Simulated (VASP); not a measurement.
# A VASP study of Gd (Gadolinium) (LDA + U): structure first, properties next, part 11 of 12

What structure does Gd (Gadolinium) take at this level, and what are its properties? The start is a cell from a database of measured crystal structures.

VASP 6.6.1, plane waves and PAW; the level of theory is named at each step.

Still holding for the runs below: The magnetic order is the lowest of the few collinear ones that converged above; longer or canted patterns were not tried. The k-mesh is coarse for a metal.

So far, moment of the cell, from the last line of the log (μB): step 2 (magnetic order: ferromagnetic) 15.5; step 8 (full relaxation (LDA + U)) 15.4; step 9 (second relaxation) 15.3; step 12 (density of states (LDA + U)) 15.4. The relaxed cell has a = 3.503, c = 5.598 Å (conventional setting).

## Step 13: Field gradients at the nuclei (LDA + U)

Level of this step: LDA, DFT+U (Gd f 5 eV), spin-polarised from a ferromagnetic start; plane waves and PAW (Gd) (VASP).

Field gradients probe how far the charge around each nucleus departs from cubic symmetry; LASPH keeps the non-spherical terms inside the spheres.

The input, INCAR:

```
SYSTEM = Gd
PREC = Accurate
ENCUT = 450
EDIFF = 1E-07
NELM = 150
ISMEAR = 1
SIGMA = 0.2
LREAL = .FALSE.
ALGO = Normal
GGA = CA
NBANDS = 34
ISPIN = 2
MAGMOM = 7.115 7.115
LDAU = .TRUE.
LDAUTYPE = 2
LDAUL = 3
LDAUU = 5
LDAUJ = 0
LDAUPRINT = 1
LASPH = .TRUE.
LMAXMIX = 6
AMIX = 0.2
BMIX = 1E-04
AMIX_MAG = 0.8
BMIX_MAG = 1E-04
LORBIT = 11
LWAVE = .FALSE.
LCHARG = .FALSE.
KPAR = 4
LEFG = .TRUE.
```

The input, POSCAR:

```
Gd
1.0
    3.5030593686      0.0000000000      0.0000000000
   -1.7515296843      3.0337384041      0.0000000000
    0.0000000000      0.0000000000      5.5976249190
Gd
2
Direct
    0.3333333333      0.6666666667      0.2500000000
    0.6666666667      0.3333333333      0.7500000000
```

The input, KPOINTS:

```
Automatic mesh
0
Gamma
7 7 4
0 0 0
```

The projector-augmented-wave data sets are Gd (PBE family, release 64).

Run with:

```
$ mpirun -np 4 vasp_std
```

The log of the run:

```text
[... set-up lines as in an earlier step ...]
 entering main loop
       N       E                     dE             d eps       ncg     rms          rms(c)
DAV:   1     0.253836426728E+03    0.25384E+03   -0.10607E+04  4672   0.472E+03
DAV:   2     0.417365804600E+02   -0.21210E+03   -0.18331E+03  4566   0.445E+02
DAV:   3    -0.489851271482E+01   -0.46635E+02   -0.44827E+02  5206   0.150E+02
DAV:   4    -0.127803175368E+02   -0.78818E+01   -0.78162E+01  6328   0.512E+01
DAV:   5    -0.136388866095E+02   -0.85857E+00   -0.85542E+00  6284   0.171E+01    0.546E+01
DAV:   6    -0.219790676879E+02   -0.83402E+01   -0.88178E+00  5094   0.974E+01    0.374E+01
DAV:   7    -0.226762778714E+02   -0.69721E+00   -0.18940E+00  5856   0.174E+01    0.432E+01
DAV:   8    -0.227005434930E+02   -0.24266E-01   -0.23475E-01  5940   0.225E+00    0.536E+01
DAV:   9    -0.227065397465E+02   -0.59963E-02   -0.58153E-02  5236   0.277E+00    0.322E+01
DAV:  10    -0.227136751353E+02   -0.71354E-02   -0.43030E-02  5418   0.134E+00    0.317E+00
DAV:  11    -0.227134570819E+02    0.21805E-03   -0.44819E-03  5462   0.594E-01    0.181E+00
DAV:  12    -0.227125693370E+02    0.88774E-03   -0.14467E-03  5426   0.494E-01    0.147E+00
DAV:  13    -0.227121681844E+02    0.40115E-03   -0.11105E-03  5952   0.301E-01    0.118E+00
DAV:  14    -0.227121277800E+02    0.40404E-04   -0.40245E-04  6374   0.910E-02    0.256E-01
DAV:  15    -0.227121052150E+02    0.22565E-04   -0.13744E-04  5216   0.160E-01    0.248E-02
DAV:  16    -0.227121067051E+02   -0.14901E-05   -0.15295E-05  6184   0.226E-02    0.964E-02
DAV:  17    -0.227121065863E+02    0.11880E-06   -0.16182E-06  5074   0.186E-02    0.314E-02
DAV:  18    -0.227121065414E+02    0.44928E-07   -0.71615E-08  2674   0.418E-03
ion   1
     0.0000000    -0.0000000    -0.0000000    -0.4767291     0.0000000     0.0000000
     0.0000627    -0.0000000    -0.0000000    -0.4767291     0.0000000     0.0000000
     0.0000864    -0.0000000    -0.0000000    -0.4767290     0.0000000     0.0000000
     0.0001190    -0.0000000    -0.0000000    -0.4767290     0.0000000     0.0000000
     0.0001638    -0.0000000    -0.0000000    -0.4767290     0.0000000     0.0000000

     0.0000000    -0.0000000    -0.0000000   -27.0991824     0.0000000     0.0000004
     0.0000627    -0.0000000    -0.0000000   -27.0849138     0.0000000     0.0000004
     0.0000864    -0.0000000    -0.0000000   -27.0776975     0.0000000     0.0000004
     0.0001190    -0.0000000    -0.0000000   -27.0664351     0.0000000     0.0000004
     0.0001638    -0.0000000    -0.0000000   -27.0489303     0.0000000     0.0000004

ion   2
     0.0000000    -0.0000000    -0.0000000    -0.4767291    -0.0000000     0.0000000
     0.0000627    -0.0000000    -0.0000000    -0.4767291    -0.0000000     0.0000000
     0.0000864    -0.0000000    -0.0000000    -0.4767290    -0.0000000     0.0000000
     0.0001190    -0.0000000    -0.0000000    -0.4767290    -0.0000000     0.0000000
     0.0001638    -0.0000000    -0.0000000    -0.4767290    -0.0000000     0.0000000

     0.0000000    -0.0000000    -0.0000000   -27.0991824    -0.0000000     0.0000004
     0.0000627    -0.0000000    -0.0000000   -27.0849138    -0.0000000     0.0000004
     0.0000864    -0.0000000    -0.0000000   -27.0776975    -0.0000000     0.0000004
     0.0001190    -0.0000000    -0.0000000   -27.0664351    -0.0000000     0.0000004
     0.0001638    -0.0000000    -0.0000000   -27.0489303    -0.0000000     0.0000004

   1 F= -.22712107E+02 E0= -.22711891E+02  d E =-.645955E-03  mag=    15.3488
```

Elapsed: 12 s, on 4 MPI ranks of Intel Xeon 6975P-C (Granite Rapids), shared host; peak memory 0.75 GiB; 44 s of CPU time.

OUTCAR, selected parts (step 13):

```text
   NELECT =      36.0000    total number of electrons

atom =   1  type =  1  l = 3

 onsite density matrix

spin component  1

  0.9899  0.0000 -0.0000  0.0000  0.0000 -0.0000  0.0000
  0.0000  0.9892 -0.0000  0.0000  0.0000  0.0000  0.0000
 -0.0000 -0.0000  0.9887 -0.0000 -0.0000 -0.0000  0.0000
  0.0000  0.0000 -0.0000  0.9897 -0.0000 -0.0000 -0.0000
  0.0000  0.0000 -0.0000 -0.0000  0.9887  0.0000 -0.0000
 -0.0000  0.0000 -0.0000 -0.0000  0.0000  0.9892 -0.0000
  0.0000  0.0000  0.0000 -0.0000 -0.0000 -0.0000  0.9886

spin component  2

  0.0021 -0.0000 -0.0000  0.0000  0.0000  0.0000 -0.0000
 -0.0000  0.0018  0.0000 -0.0000 -0.0000  0.0000 -0.0000
 -0.0000  0.0000  0.0010  0.0000  0.0000  0.0000  0.0000
  0.0000 -0.0000  0.0000  0.0016  0.0000 -0.0000 -0.0000
  0.0000 -0.0000  0.0000  0.0000  0.0010 -0.0000 -0.0000
  0.0000  0.0000  0.0000 -0.0000 -0.0000  0.0018  0.0000
 -0.0000 -0.0000  0.0000 -0.0000 -0.0000  0.0000  0.0009

 occupancies and eigenvectors

  o =  0.0009  v =  0.0000  0.0000  0.0000  0.0000  0.0000  0.0000  0.0000 -0.0000 -0.0000  0.0000  0.0000 -0.0000  0.0000 -1.0000      0.0000  0.0000  0.0000  0.0000  0.0000  0.0000  0.0000  0.0000  0.0000  0.0000  0.0000  0.0000  0.0000  0.0000
  o =  0.0010  v =  0.0000  0.0000  0.0000  0.0000  0.0000  0.0000  0.0000 -0.0000 -0.0000 -1.0000  0.0000  0.0001  0.0000 -0.0000      0.0000  0.0000  0.0000  0.0000  0.0000  0.0000  0.0000  0.0000  0.0000  0.0000  0.0000  0.0000  0.0000  0.0000
  o =  0.0010  v =  0.0000  0.0000  0.0000  0.0000  0.0000  0.0000  0.0000 -0.0000 -0.0000 -0.0001 -0.0000 -1.0000 -0.0000  0.0000      0.0000  0.0000  0.0000  0.0000  0.0000  0.0000  0.0000  0.0000  0.0000  0.0000  0.0000  0.0000  0.0000  0.0000
  o =  0.0016  v =  0.0000  0.0000  0.0000  0.0000  0.0000  0.0000  0.0000 -0.0000  0.0000 -0.0000  1.0000 -0.0000  0.0000  0.0000      0.0000  0.0000  0.0000  0.0000  0.0000  0.0000  0.0000  0.0000  0.0000  0.0000  0.0000  0.0000  0.0000  0.0000
  o =  0.0018  v =  0.0000  0.0000  0.0000  0.0000  0.0000  0.0000  0.0000 -0.0000 -0.9984  0.0000 -0.0000  0.0000  0.0566  0.0000      0.0000  0.0000  0.0000  0.0000  0.0000  0.0000  0.0000  0.0000  0.0000  0.0000  0.0000  0.0000  0.0000  0.0000
  o =  0.0018  v =  0.0000  0.0000  0.0000  0.0000  0.0000  0.0000  0.0000 -0.0000  0.0566  0.0000 -0.0000 -0.0000  0.9984  0.0000      0.0000  0.0000  0.0000  0.0000  0.0000  0.0000  0.0000  0.0000  0.0000  0.0000  0.0000  0.0000  0.0000  0.0000
  o =  0.0021  v =  0.0000  0.0000  0.0000  0.0000  0.0000  0.0000  0.0000  1.0000 -0.0000 -0.0000  0.0000  0.0000  0.0000 -0.0000      0.0000  0.0000  0.0000  0.0000  0.0000  0.0000  0.0000  0.0000  0.0000  0.0000  0.0000  0.0000  0.0000  0.0000
  o =  0.9886  v =  0.0000  0.0000  0.0000  0.0000 -0.0000 -0.0000 -1.0000  0.0000  0.0000  0.0000  0.0000  0.0000  0.0000  0.0000      0.0000  0.0000  0.0000  0.0000  0.0000  0.0000  0.0000  0.0000  0.0000  0.0000  0.0000  0.0000  0.0000  0.0000
  o =  0.9887  v = -0.0000 -0.0000 -1.0000  0.0000 -0.0000 -0.0000 -0.0000  0.0000  0.0000  0.0000  0.0000  0.0000  0.0000  0.0000      0.0000  0.0000  0.0000  0.0000  0.0000  0.0000  0.0000  0.0000  0.0000  0.0000  0.0000  0.0000  0.0000  0.0000
  o =  0.9887  v =  0.0000  0.0000  0.0000 -0.0000 -1.0000  0.0000  0.0000  0.0000  0.0000  0.0000  0.0000  0.0000  0.0000  0.0000      0.0000  0.0000  0.0000  0.0000  0.0000  0.0000  0.0000  0.0000  0.0000  0.0000  0.0000  0.0000  0.0000  0.0000
  o =  0.9892  v = -0.0000  0.9866 -0.0000 -0.0000  0.0000 -0.1633  0.0000  0.0000  0.0000  0.0000  0.0000  0.0000  0.0000  0.0000      0.0000  0.0000  0.0000  0.0000  0.0000  0.0000  0.0000  0.0000  0.0000  0.0000  0.0000  0.0000  0.0000  0.0000
  o =  0.9892  v = -0.0000  0.1633 -0.0000  0.0000  0.0000  0.9866  0.0000  0.0000  0.0000  0.0000  0.0000  0.0000  0.0000  0.0000      0.0000  0.0000  0.0000  0.0000  0.0000  0.0000  0.0000  0.0000  0.0000  0.0000  0.0000  0.0000  0.0000  0.0000
[...]
o =  0.0016  v =  0.0000  0.0000  0.0000  0.0000  0.0000  0.0000  0.0000  0.0000 -0.0000  0.0000 -1.0000  0.0000 -0.0000 -0.0000      0.0000  0.0000  0.0000  0.0000  0.0000  0.0000  0.0000  0.0000  0.0000  0.0000  0.0000  0.0000  0.0000  0.0000
  o =  0.0018  v =  0.0000  0.0000  0.0000  0.0000  0.0000  0.0000  0.0000  0.0000  0.9940  0.0000  0.0000  0.0000 -0.1094 -0.0000      0.0000  0.0000  0.0000  0.0000  0.0000  0.0000  0.0000  0.0000  0.0000  0.0000  0.0000  0.0000  0.0000  0.0000
  o =  0.0018  v =  0.0000  0.0000  0.0000  0.0000  0.0000  0.0000  0.0000  0.0000 -0.1094 -0.0000  0.0000 -0.0000 -0.9940 -0.0000      0.0000  0.0000  0.0000  0.0000  0.0000  0.0000  0.0000  0.0000  0.0000  0.0000  0.0000  0.0000  0.0000  0.0000
  o =  0.0021  v =  0.0000  0.0000  0.0000  0.0000  0.0000  0.0000  0.0000  1.0000 -0.0000 -0.0000  0.0000  0.0000  0.0000 -0.0000      0.0000  0.0000  0.0000  0.0000  0.0000  0.0000  0.0000  0.0000  0.0000  0.0000  0.0000  0.0000  0.0000  0.0000
  o =  0.9886  v =  0.0000  0.0000 -0.0000 -0.0000 -0.0000 -0.0000 -1.0000  0.0000  0.0000  0.0000  0.0000  0.0000  0.0000  0.0000      0.0000  0.0000  0.0000  0.0000  0.0000  0.0000  0.0000  0.0000  0.0000  0.0000  0.0000  0.0000  0.0000  0.0000
  o =  0.9887  v =  0.0000 -0.0000  1.0000  0.0000  0.0000 -0.0000 -0.0000  0.0000  0.0000  0.0000  0.0000  0.0000  0.0000  0.0000      0.0000  0.0000  0.0000  0.0000  0.0000  0.0000  0.0000  0.0000  0.0000  0.0000  0.0000  0.0000  0.0000  0.0000
  o =  0.9887  v = -0.0000 -0.0000 -0.0000 -0.0000  1.0000  0.0000 -0.0000  0.0000  0.0000  0.0000  0.0000  0.0000  0.0000  0.0000      0.0000  0.0000  0.0000  0.0000  0.0000  0.0000  0.0000  0.0000  0.0000  0.0000  0.0000  0.0000  0.0000  0.0000
  o =  0.9892  v =  0.0000 -0.0219 -0.0000  0.0000 -0.0000  0.9998 -0.0000  0.0000  0.0000  0.0000  0.0000  0.0000  0.0000  0.0000      0.0000  0.0000  0.0000  0.0000  0.0000  0.0000  0.0000  0.0000  0.0000  0.0000  0.0000  0.0000  0.0000  0.0000
  o =  0.9892  v =  0.0000 -0.9998 -0.0000 -0.0000 -0.0000 -0.0219 -0.0000  0.0000  0.0000  0.0000  0.0000  0.0000  0.0000  0.0000      0.0000  0.0000  0.0000  0.0000  0.0000  0.0000  0.0000  0.0000  0.0000  0.0000  0.0000  0.0000  0.0000  0.0000
  o =  0.9897  v =  0.0000  0.0000 -0.0000  1.0000  0.0000 -0.0000 -0.0000  0.0000  0.0000  0.0000  0.0000  0.0000  0.0000  0.0000      0.0000  0.0000  0.0000  0.0000  0.0000  0.0000  0.0000  0.0000  0.0000  0.0000  0.0000  0.0000  0.0000  0.0000
  o =  0.9899  v =  1.0000  0.0000 -0.0000 -0.0000  0.0000 -0.0000  0.0000  0.0000  0.0000  0.0000  0.0000  0.0000  0.0000  0.0000      0.0000  0.0000  0.0000  0.0000  0.0000  0.0000  0.0000  0.0000  0.0000  0.0000  0.0000  0.0000  0.0000  0.0000

 E-fermi :   3.2614

 spin component 1
 k-point     1 :       0.0000    0.0000    0.0000
  band No.  band energies     occupation
    ...
     20      -3.9453      1.00000
     21      -3.9167      1.00000
     22      -3.9111      1.00000
     23      -1.9151      1.00000
     24       0.5962      1.00000
     25       4.5492     -0.00000
     26       4.5492     -0.00000
     27       4.7078     -0.00000
     28       4.7926     -0.00000
     29       5.2566     -0.00000
    ...

 k-point     2 :       0.1429   -0.0000    0.0000
  band No.  band energies     occupation
    ...
     20      -3.9548      1.00000
     21      -3.9355      1.00000
     22      -3.9247      1.00000
     23      -1.3828      1.00000
     24       1.0985      1.00000
     25       3.7098     -0.00339
     26       3.9388     -0.00001
     27       4.7550     -0.00000
     28       5.0820     -0.00000
     29       5.3897     -0.00000
    ...

  Total        0.0030934      0.0030934     -0.0023604      0.0000000      0.0000000      0.0000000
  in kB        0.0833152      0.0833152     -0.0635714      0.0000000      0.0000000      0.0000000
  external PRESSURE =       0.0343530 kB  Pullay stress =       0.0000000 kB

  FREE ENERGIE OF THE ION-ELECTRON SYSTEM (eV)
  ---------------------------------------------------
  free  energy   TOTEN  =       -22.7121065414 eV

  energy  without entropy=      -22.7114605867  energy(sigma->0) =      -22.71189122

 Electric field gradients after diagonalization (V/A^2)
 (convention: |V_zz| > |V_xx| > |V_yy|)
----------------------------------------------------------------------
 ion       V_xx      V_yy      V_zz     asymmetry (V_yy - V_xx)/ V_zz
----------------------------------------------------------------------
   1     -17.104   -17.095    34.199       0.000
   2     -17.104   -17.095    34.199       0.000
----------------------------------------------------------------------

[... 13 parts as in an earlier step ...]

[... 11 further parts left out ...]
```

This step gave:

```
SCF cycles                                        : 18
bands                                             : 34
irreducible k-points                              : 24
free energy (TOTEN)                               : -22.71 eV
Fermi energy                                      : 3.261 eV
pressure                                          : 0.003435 GPa
moment of the cell, from the last line of the log : 15.35 μB
```

Electric field gradients, by row:

```csv
atom,Vxx (V/Å²),Vyy (V/Å²),Vzz (V/Å²),asymmetry
Gd1,-17.1,-17.09,34.2,0
Gd2,-17.1,-17.09,34.2,0
```

The largest gradient, 34.20 V/Å², sits on Gd1 and like sites; times the quadrupole moment of a nucleus that has one, it gives the coupling that NMR and NQR see.

[end of part 11 of 12]

[Lines on the potential files, build, host, timing and source positions are cut from VASP's logs without a mark.]

[Logs are printed without paths, hosts, clocks, repeated set-up lines and the standing remarks that a program may print on its own settings, such as how far it seeks lower states.]

[Hosts, paths, dates, database ids (printed as entryN), source tags and the programs' standing remarks are cut or masked in the printed files.]

[A measured line is paired with the nearest computed mode of its activity, which favours agreement.]

[In band tables of VASP the shares of atoms and orbitals are scaled to a sum of 1 inside the atoms' spheres.]
